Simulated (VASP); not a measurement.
All values below come from PBE GGA, VASP's PBE PAW potentials (set 64) (plane waves; VASP).

Input for VASP

POSCAR:
```
Ga35MgN35
1
    4.8683178924    -8.4321738171     0.0000000000
    4.8683178924     8.4321738171     0.0000000000
    0.0000000000     0.0000000000    10.5562839808
Ga N Mg
35 35 1
Direct
  0.2228138648   0.1106160582   0.2497700210
  0.1107412765   0.2220451649   0.0003619269
  0.2226636423   0.1115724120   0.7490626605
  0.1112350991   0.2248786489   0.4984854849
  0.2200555279   0.4431098010   0.2491227265
  0.1108332246   0.5553692503   0.0004404788
  0.2241690250   0.4453927542   0.7523810189
  0.1112213524   0.5526922617   0.4985223313
  0.2227170551   0.7784467319   0.2498356501
  0.1106941796   0.8886480855   0.9994729807
  0.2225754557   0.7775726045   0.7489967475
  0.1097697688   0.8881048700   0.5005398012
  0.5544844239   0.1103310358   0.2497686840
  0.4442062367   0.2219462654   0.9995397422
  0.5551498507   0.1108367886   0.7501522200
  0.4468458933   0.2234849282   0.5003841860
  0.5564067796   0.4425183991   0.2510550087
  0.4439974128   0.5551370231   0.0013097256
  0.5540941650   0.4453810678   0.7504778556
  0.5562209615   0.7800966049   0.2510714119
  0.4441419630   0.8886473024   0.9995013309
  0.5541201506   0.7752043288   0.7505841357
  0.4467225353   0.8898065200   0.5005119183
  0.8869537758   0.1097141480   0.2497897856
  0.7776911316   0.2221087466   0.9995460520
  0.8885297469   0.1110195414   0.7491424231
  0.7761462315   0.2212900320   0.4998569377
  0.8869810083   0.4434194409   0.2497586717
  0.7778176168   0.5555638256   0.9994596901
  0.8885325039   0.4439502147   0.7492091579
  0.7767891400   0.5543798862   0.4998457569
  0.8884320094   0.7773768013   0.2498973182
  0.7778429073   0.8887508796   0.9995431812
  0.8884158420   0.7774415206   0.7495123647
  0.7767841228   0.8888381563   0.4997883208
  0.2225529829   0.1128553563   0.4384425016
  0.1104700457   0.2219058217   0.1901587612
  0.2212474282   0.1112742001   0.9379136524
  0.1117417563   0.2238580290   0.6865626977
  0.1105310915   0.5548604547   0.1902066230
  0.2212712869   0.4439173573   0.9410161484
  0.1116293220   0.5543592223   0.6865764978
  0.2224725214   0.7760866262   0.4385149364
  0.1109511517   0.8886470718   0.1881919145
  0.2212166280   0.7765467891   0.9378618068
  0.1111498562   0.8888611873   0.6882174337
  0.5546727124   0.1105432011   0.4380420097
  0.4435953679   0.2211348310   0.1872877617
  0.5555197770   0.1109573978   0.9381840727
  0.4445656034   0.2222885182   0.6888729735
  0.5584818536   0.4399129732   0.4363470792
  0.4426977075   0.5544308223   0.1926672900
  0.5553452415   0.4444891220   0.9398770001
  0.4426284653   0.5545992039   0.6931473269
  0.5583799919   0.7850085374   0.4363546847
  0.4434574433   0.8886315075   0.1873051249
  0.5552944398   0.7772037113   0.9400031973
  0.4445502142   0.8887483511   0.6889573055
  0.8905100983   0.1132702886   0.4380670179
  0.7770931169   0.2216553827   0.1880154029
  0.8896479487   0.1114983725   0.9378980075
  0.7774013632   0.2219365110   0.6879386848
  0.8905421012   0.4436469091   0.4380387866
  0.7780694397   0.5556809082   0.1874679626
  0.8897192530   0.4447135312   0.9379744714
  0.7775645934   0.5551194826   0.6883899984
  0.8887039264   0.7775515418   0.4382588832
  0.7779693934   0.8886169220   0.1875050780
  0.8888304883   0.7776599277   0.9377943141
  0.7775253736   0.8888852118   0.6883649812
  0.4503621348   0.5584056176   0.5000649042
```

INCAR:
```
ALGO  =  Fast
EDIFF  =  1E-6
ENCUT  =  400
GGA  =  PE
ISMEAR  =  0
ISPIN  =  2
ISYM  =  0
LASPH  =  .True.
LCHARG  =  .False.
LHYPERFINE  =  .True.
LMAXMIX  =  4
LORBIT  =  11
LREAL  =  Auto
LWAVE  =  .True.
MAGMOM  =  71*0.0141
NELECT  =  283.0
NELM  =  100
NELMIN  =  4
NUPDOWN  =  1
PREC  =  Normal
SIGMA  =  0.05
SYSTEM  =  Ga35MgN35
```

File KPOINTS:
```
Automatic mesh
0
Gamma
1 1 1
0 0 0
```

POTCAR, in this order: Ga N Mg (PBE.64 set). Program: vasp_gam. Read from the step before: WAVECAR.

Output

OUTCAR:
```
 ion  position               nearest neighbor table
   1  0.223  0.111  0.250-  48 1.98  44 1.98  37 1.99  36 1.99  13 3.23   9 3.23  14 3.23   2 3.24
                            10 3.24  17 3.24   4 3.24  12 3.24  32 3.25  16 3.25   5 3.25  24 3.27
   2  0.111  0.222  0.000-  41 1.97  61 1.98  38 1.98  37 2.00   5 3.22   7 3.22   1 3.24  24 3.24
                            25 3.24  33 3.24  18 3.24   6 3.25  10 3.25  26 3.25  14 3.25   3 3.25
   3  0.223  0.112  0.749-  50 1.98  46 1.98  38 1.99  39 1.99  12 3.23  16 3.23  14 3.24  19 3.24
                            15 3.24   7 3.24  10 3.24   2 3.25  26 3.25  11 3.25  34 3.25   4 3.25
   4  0.111  0.225  0.498-  59 1.97  39 1.99  36 1.99   8 3.19   5 3.21  24 3.24   1 3.24  26 3.24
                            27 3.25   3 3.25   7 3.26  35 3.26  12 3.27  16 3.27  71 3.28
   5  0.220  0.443  0.249-  37 1.97  40 1.97  52 1.97   4 3.21   8 3.21   2 3.22   6 3.22  18 3.23
                            28 3.24  24 3.24   1 3.25   9 3.25  20 3.28  17 3.28  71 3.28
   6  0.111  0.555  0.000-  41 1.97  65 1.98  45 1.98  40 2.00   5 3.22   7 3.23   9 3.24  28 3.24
                            29 3.24  25 3.24   2 3.25  18 3.25  21 3.25  10 3.25  30 3.25  11 3.25
   7  0.224  0.445  0.752-  54 1.95  41 1.99  42 1.99  39 1.99  22 3.21  19 3.21  18 3.22   2 3.22
                             6 3.23  11 3.24   3 3.24   8 3.26  30 3.26  26 3.26   4 3.26  71 3.28
   8  0.111  0.553  0.499-  63 1.97  42 1.99  43 1.99   4 3.19   5 3.21  28 3.24   9 3.24  27 3.24
                            30 3.24  11 3.25   7 3.26  31 3.26  12 3.27  23 3.27  71 3.27
   9  0.223  0.778  0.250-  56 1.97  44 1.98  40 1.99  43 1.99  13 3.23   1 3.23   6 3.24  21 3.24
                            20 3.24  10 3.24   8 3.24  12 3.24  32 3.25  23 3.25   5 3.25  28 3.27
  10  0.111  0.889  0.999-  69 1.98  38 1.99  45 1.99  44 1.99  34 3.24   1 3.24   9 3.24  32 3.24
                            33 3.24  29 3.24   3 3.24  11 3.24   6 3.25   2 3.25  14 3.25  21 3.25
  11  0.223  0.778  0.749-  58 1.98  46 1.98  45 1.99  42 1.99  12 3.23  23 3.23  21 3.24  22 3.24
                            15 3.24   7 3.24  10 3.24   6 3.25  30 3.25   3 3.25  34 3.25   8 3.25
  12  0.110  0.888  0.501-  67 1.98  46 1.98  43 2.00  36 2.01  34 3.22  11 3.23   3 3.23  32 3.24
                             9 3.24   1 3.24  35 3.25  31 3.25   4 3.27  23 3.27   8 3.27  16 3.27
  13  0.554  0.110  0.250-  56 1.98  48 1.98  60 1.99  47 1.99  20 3.22  17 3.23   1 3.23   9 3.23
                            27 3.23  23 3.23  16 3.24  21 3.24  14 3.24  24 3.24  28 3.24  25 3.24
  14  0.444  0.222  1.000-  53 1.98  48 1.98  49 1.98  38 1.99  15 3.23  19 3.23   1 3.23  13 3.24
                             3 3.24  17 3.24  21 3.24  18 3.25  25 3.25  10 3.25   2 3.25  29 3.25
  15  0.555  0.111  0.750-  50 1.98  58 1.98  49 1.98  62 1.99  23 3.23  16 3.23  14 3.23  21 3.23
                            25 3.23  27 3.23   3 3.24  11 3.24  30 3.24  26 3.25  19 3.26  22 3.26
  16  0.447  0.223  0.500-  51 1.95  47 1.97  50 1.99  36 2.00  17 3.22  27 3.22  31 3.22  15 3.23
                             3 3.23  13 3.24  19 3.24  71 3.24  23 3.25   1 3.25  12 3.27   4 3.27
  17  0.556  0.443  0.251-  51 1.96  48 1.98  64 1.99  52 2.00  28 3.21  16 3.22  31 3.22  13 3.23
                            71 3.23   1 3.24  14 3.24  29 3.25  32 3.25  18 3.25   5 3.28  20 3.29
  18  0.444  0.555  0.001-  53 1.98  57 1.98  41 1.98  52 2.02   7 3.22   5 3.23  19 3.23  22 3.23
                             2 3.24   6 3.25  14 3.25  21 3.25  20 3.25  17 3.25  29 3.25  33 3.25
  19  0.554  0.445  0.750-  54 1.96  50 1.99  66 2.00  53 2.00  22 3.21   7 3.21  71 3.21  18 3.23
                            14 3.23  29 3.24  16 3.24   3 3.24  34 3.24  31 3.24  15 3.26  30 3.26
  20  0.556  0.780  0.251-  55 1.96  56 1.98  68 1.99  52 2.00  24 3.21  23 3.22  35 3.22  13 3.22
                            71 3.23   9 3.24  21 3.24  33 3.25  32 3.25  18 3.25   5 3.28  17 3.29
  21  0.444  0.889  1.000-  57 1.98  56 1.98  49 1.98  45 1.99  15 3.23  22 3.23   9 3.24  13 3.24
                            11 3.24  20 3.24  14 3.24   6 3.25  18 3.25  10 3.25  25 3.25  33 3.25
  22  0.554  0.775  0.751-  54 1.96  58 1.99  70 2.00  57 2.00  19 3.21   7 3.21  71 3.22  18 3.23
                            21 3.23  33 3.24  23 3.24  11 3.24  34 3.24  35 3.25  26 3.26  15 3.26
  23  0.447  0.890  0.501-  55 1.95  47 1.97  58 1.99  43 2.00  20 3.22  27 3.22  35 3.22  15 3.23
                            11 3.23  13 3.23  22 3.24  71 3.24  16 3.25   9 3.25  12 3.27   8 3.27
  24  0.887  0.110  0.250-  68 1.98  60 1.98  37 1.99  59 1.99  20 3.21  35 3.23  33 3.23   4 3.24
                            25 3.24  27 3.24   2 3.24  13 3.24  32 3.24   5 3.24  28 3.25   1 3.27
  25  0.778  0.222  1.000-  49 1.98  61 1.99  65 1.99  60 1.99  15 3.23  28 3.23  24 3.24  30 3.24
                            26 3.24   2 3.24  13 3.24   6 3.24  29 3.25  14 3.25  33 3.25  21 3.25
  26  0.889  0.111  0.749-  70 1.98  62 1.98  61 1.99  39 1.99  35 3.23  27 3.23  25 3.24  33 3.24
                            30 3.24   4 3.24  15 3.25   2 3.25  34 3.25   3 3.25   7 3.26  22 3.26
  27  0.776  0.221  0.500-  47 1.98  62 1.99  63 1.99  59 1.99  16 3.22  23 3.22  26 3.23  15 3.23
                            30 3.23  13 3.23  28 3.24  24 3.24  31 3.24  35 3.24   8 3.24   4 3.25
  28  0.887  0.443  0.250-  64 1.98  60 1.98  40 1.99  63 1.99  17 3.21  31 3.23  25 3.23  29 3.23
                             8 3.24  27 3.24   6 3.24  13 3.24   5 3.24  32 3.24  24 3.25   9 3.27
  29  0.778  0.556  0.999-  53 1.98  69 1.98  64 1.98  65 1.99  34 3.23  28 3.23  19 3.24  32 3.24
                            30 3.24  10 3.24   6 3.24  33 3.24  25 3.25  17 3.25  18 3.25  14 3.25
  30  0.889  0.444  0.749-  66 1.98  62 1.98  65 1.99  42 1.99  31 3.23  27 3.23  25 3.24  29 3.24
                            26 3.24  15 3.24   8 3.24   6 3.25  34 3.25  11 3.25   7 3.26  19 3.26
  31  0.777  0.554  0.500-  51 1.96  66 1.99  67 1.99  63 2.00  71 3.20  16 3.22  17 3.22  30 3.23
                            28 3.23  34 3.24  32 3.24  27 3.24  19 3.24  12 3.25  35 3.26   8 3.26
  32  0.888  0.777  0.250-  68 1.98  64 1.98  44 1.99  67 1.99  12 3.24  29 3.24  33 3.24  31 3.24
                            35 3.24  10 3.24  24 3.24  28 3.24  17 3.25  20 3.25   9 3.25   1 3.25
  33  0.778  0.889  1.000-  57 1.98  69 1.98  68 1.98  61 1.99  24 3.23  22 3.24  34 3.24  32 3.24
                            26 3.24  10 3.24   2 3.24  29 3.24  25 3.25  20 3.25  21 3.25  18 3.25
  34  0.888  0.777  0.750-  66 1.98  70 1.98  46 1.99  69 1.99  12 3.22  29 3.23  33 3.24  10 3.24
                            31 3.24  35 3.24  22 3.24  19 3.24  26 3.25  30 3.25  11 3.25   3 3.25
  35  0.777  0.889  0.500-  55 1.96  70 1.99  67 1.99  59 2.00  71 3.20  20 3.22  23 3.22  24 3.23
                            26 3.23  34 3.24  32 3.24  27 3.24  22 3.25  12 3.25  31 3.26   4 3.26
  36  0.223  0.113  0.438-   4 1.99   1 1.99  16 2.00  12 2.01
  37  0.110  0.222  0.190-   5 1.97  24 1.99   1 1.99   2 2.00
  38  0.221  0.111  0.938-   2 1.98  10 1.99  14 1.99   3 1.99
  39  0.112  0.224  0.687-   4 1.99   7 1.99   3 1.99  26 1.99
...
```

**OSZICAR**
```
       N       E                     dE             d eps       ncg     rms          rms(c)
DAV:   1    -0.418010889021E+03   -0.41801E+03   -0.96281E-07   520   0.271E-03    0.727E-04
RMM:   2    -0.418010889021E+03   -0.26557E-09   -0.27505E-07   383   0.125E-03    0.408E-04
RMM:   3    -0.418010889010E+03    0.11225E-07   -0.46819E-08   183   0.536E-04    0.241E-04
RMM:   4    -0.418010889007E+03    0.25793E-08   -0.33655E-08   160   0.525E-04
   1 F= -.41801089E+03 E0= -.41801089E+03  d E =-.442333E-15  mag=     1.0000
```

OUTCAR:
```
------------------------ aborting loop because EDIFF is reached ----------------------------------------
  FORCE on cell =-STRESS in cart. coord.  units (eV):
  Direction    XX          YY          ZZ          XY          YZ          ZX
  --------------------------------------------------------------------------------------
  Total        4.7315846      4.6232317     -2.4518566     -0.3721615     -0.2163110      0.3121011
  in kB        8.7469703      8.5466655     -4.5325866     -0.6879905     -0.3998800      0.5769608
  external PRESSURE =       4.2536831 kB  Pullay stress =       0.0000000 kB
  volume of cell :      866.68
      direct lattice vectors                 reciprocal lattice vectors
     4.868317892 -8.432173817  0.000000000     0.102704879 -0.059296690  0.000000000
     4.868317892  8.432173817  0.000000000     0.102704879  0.059296690  0.000000000
     0.000000000  0.000000000 10.556283981     0.000000000  0.000000000  0.094730305
 POSITION                                       TOTAL-FORCE (eV/Angst)
 -----------------------------------------------------------------------------------
      1.62324     -0.94607      2.63664        -0.001618      0.001933      0.002805
      1.62011      0.93853      0.00382        -0.002949     -0.005337      0.000519
      1.62717     -0.93674      7.90732        -0.000198      0.001338     -0.004005
      1.63631      0.95826      5.26215         0.001561      0.002995      0.002699
      3.22850      1.88083      2.62981        -0.000042      0.000309     -0.005178
      3.24329      3.74841      0.00465        -0.004913     -0.004088     -0.003580
      3.25964      1.86540      7.94235         0.003525     -0.008954      0.005502
      3.23214      3.72256      5.26254        -0.004538     -0.001601      0.002465
      4.87398      4.68601      2.63734        -0.005111      0.001040     -0.001725
      4.86512      6.55984     10.55072        -0.004415     -0.001551      0.008084
      4.86904      4.67983      7.90662        -0.000418     -0.000751      0.001754
      4.85797      6.56306      5.28384         0.006088     -0.001844      0.001187
      3.23653     -3.74518      2.63663        -0.001501      0.003728      0.000031
      3.24304     -1.87413     10.55143        -0.000819     -0.000463     -0.015624
      3.24223     -3.74652      7.91882        -0.004643      0.001503      0.002398
      3.26338     -1.88342      5.28220        -0.010592     -0.006369      0.007077
      4.86309     -0.96033      2.65021        -0.001681      0.007894     -0.006031
      4.86410      0.93715      0.01383         0.003694      0.000757     -0.000188
      4.86576     -0.91669      7.92226         0.000444     -0.004618      0.002600
      6.50562      1.88776      2.65038        -0.002684      0.005922      0.001636
      6.48844      3.74815     10.55102        -0.002197      0.002196      0.012790
      6.47157      1.86422      7.92338         0.007316      0.000369     -0.002368
      6.50665      3.73616      5.28355        -0.000018     -0.002280      0.003597
      4.85210     -6.55382      2.63685         0.005386      0.002123      0.003782
      4.86734     -4.68477     10.55149         0.001151      0.001375     -0.016116
      4.86612     -6.55610      7.90816        -0.001698     -0.001689      0.001119
      4.85584     -4.67864      5.27663         0.006184      0.003971      0.002342
      6.47681     -3.74019      2.63652         0.001069     -0.000049      0.002272
      6.49132     -1.87408     10.55058         0.002193      0.003645      0.015473
      6.48695     -3.74880      7.90886         0.000639     -0.000454     -0.002723
      6.48055     -1.87539      5.27651         0.007417     -0.002235      0.003791
      8.10969     -0.93644      2.63799        -0.000459     -0.002631      0.001504
      8.11351      0.93520     10.55146         0.002289      0.001311     -0.025334
      8.10992     -0.93575      7.91207         0.002841     -0.000005      0.000885
      8.10878      0.94486      5.27591         0.003633     -0.006234      0.010398
      1.63287     -0.92499      4.62832         0.002464      0.002442      0.001379
      1.61811      0.93965      2.00737         0.001276      0.003693      0.000940
      1.61882     -0.92731      9.90088         0.000947     -0.000635     -0.002167
      1.63381      0.94538      7.24755         0.002545      0.003608      0.002256
      3.23934      3.74666      2.00788        -0.005069     -0.002991      0.002482
      3.23835      1.87739      9.93363         0.001009     -0.000540     -0.000355
      3.24224      3.73318      7.24770         0.003046     -0.006845      0.001788
      4.86130      4.66817      4.62909        -0.003549     -0.005121     -0.000288
      4.86636      6.55767      1.98661         0.000595      0.000140     -0.002136
      4.85743      4.68264      9.90034        -0.001576     -0.002247     -0.000300
      4.86837      6.55780      7.26502         0.002823     -0.001998     -0.001555
      3.23848     -3.74498      4.62410         0.000429     -0.001353      0.000343
      3.23612     -1.87583      1.97706        -0.002446      0.006957      0.001256
      3.24462     -3.74863      9.90374         0.002534      0.002060      0.002003
      3.24646     -1.87428      7.27194        -0.000156     -0.000042      0.000015
      4.86050     -0.99979      4.60620        -0.002387      0.002549     -0.007179
      4.85434      0.94215      2.03385         0.003455      0.001706      0.003299
      4.86751     -0.93476      9.92161        -0.002943      0.000226      0.000370
      4.85482      0.94416      7.31706        -0.001448     -0.005429     -0.000512
      6.54004      1.91097      4.60628         0.001773     -0.001981     -0.005076
      6.48503      3.75379      1.97725         0.000757      0.003833     -0.006587
      6.48702      1.87118      9.92294         0.003414     -0.000104     -0.005844
      6.49092      3.74556      7.27283        -0.000449      0.002159      0.001335
      4.88672     -6.55382      4.62436        -0.000805     -0.001018      0.000063
      4.86223     -4.68355      1.98474        -0.001220      0.000176     -0.004722
      4.87390     -6.56149      9.90072         0.000186     -0.001053      0.002887
      4.86509     -4.68378      7.26208        -0.002790      0.001967      0.000016
      6.49526     -3.76830      4.62406        -0.001682      0.003955      0.002625
      6.49312     -1.87522      1.97897        -0.003545      0.000731      0.000447
      6.49644     -3.75237      9.90152        -0.002824     -0.003317     -0.002233
      6.48793     -1.87570      7.26684        -0.003386      0.001470     -0.000146
      8.11186     -0.93726      4.62639         0.000449      0.001651     -0.001021
      8.11347      0.93300      1.97936        -0.002052      0.005555      0.002589
      8.11301     -0.93741      9.89962         0.003550      0.000640      0.001253
      8.11262      0.93901      7.26658        -0.000291     -0.000899     -0.001436
      4.91100      0.91104      5.27883         0.002428     -0.001199      0.000371
 -----------------------------------------------------------------------------------
    total drift:                               -0.004002     -0.010933     -0.255437
  FREE ENERGIE OF THE ION-ELECTRON SYSTEM (eV)
  ---------------------------------------------------
  free  energy   TOTEN  =      -418.0108890075 eV

  energy  without entropy=     -418.0108890075  energy(sigma->0) =     -418.01088901

 total charge

# of ion       s       p       d       tot
------------------------------------------
    1        0.998   1.348   0.359   2.705
    2        0.997   1.351   0.361   2.709
    3        0.997   1.340   0.355   2.691
    4        1.031   1.218   0.270   2.519
    5        1.016   1.232   0.286   2.533
    6        0.997   1.351   0.361   2.709
    7        1.000   1.361   0.368   2.729
    8        1.031   1.218   0.270   2.519
    9        0.998   1.349   0.359   2.705
   10        0.996   1.343   0.356   2.695
   11        0.997   1.340   0.355   2.691
   12        1.002   1.325   0.345   2.672
   13        0.998   1.348   0.358   2.704
...
```
(Selected blocks of OUTCAR.)

### OUTCAR
```
 val. band max:        4.4896778602   @ k =   0.0000   0.0000   0.0000

 cond. band min:       4.5468212849   @ k =   0.0000   0.0000   0.0000


 Fermi energy:         4.7727889200

 spin component 1

 k-point     1 :       0.0000    0.0000    0.0000
  band No.  band energies     occupation
      1     -12.9020      1.00000
      2     -12.0774      1.00000
      3     -12.0312      1.00000
      4     -11.7291      1.00000
      5     -11.7003      1.00000
      6     -11.6507      1.00000
      7     -11.6171      1.00000
      8     -11.6069      1.00000
      9     -11.4786      1.00000
     10     -11.0639      1.00000
     11     -11.0565      1.00000
     12     -11.0553      1.00000
     13     -11.0512      1.00000
     14     -11.0171      1.00000
     15     -10.9809      1.00000
     16     -10.9717      1.00000
     17     -10.9613      1.00000
     18     -10.9361      1.00000
     19     -10.9348      1.00000
     20     -10.8328      1.00000
     21     -10.7898      1.00000
     22     -10.5017      1.00000
     23     -10.3219      1.00000
     24     -10.2987      1.00000
     25     -10.2783      1.00000
     26     -10.2548      1.00000
     27     -10.2394      1.00000
     28     -10.2331      1.00000
     29     -10.2105      1.00000
     30     -10.1795      1.00000
     31     -10.1683      1.00000
     32     -10.1123      1.00000
     33     -10.0605      1.00000
     34      -9.9938      1.00000
     35      -9.9574      1.00000
     36      -4.0860      1.00000
     37      -3.7060      1.00000
     38      -3.3660      1.00000
     39      -3.3462      1.00000
     40      -3.3384      1.00000
     41      -3.2808      1.00000
     42      -3.1856      1.00000
     43      -3.1650      1.00000
     44      -3.1386      1.00000
     45      -3.1374      1.00000
     46      -3.0967      1.00000
     47      -2.9368      1.00000
     48      -2.8579      1.00000
     49      -2.8557      1.00000
...
```

At this cut-off the stress carries a Pulay error, which pulls relaxed volumes low. The cell is charged, with a uniform compensating background.  The supercell is sampled at Γ alone, which is coarse: total energies, pressure and levels can be off, energies of defects by several tenths of an eV.

The cell is a supercell with a defect, built from GaN (wurtzite): Mg_Ga-vac_N, charge -1. The unpaired electron isn't bound to the defect: its spin is spread thinly over the whole cell, as in a conduction-band state. The printed band edges are this level's filled spin-up and empty spin-down states, so the distance between them isn't the band gap of GaN.
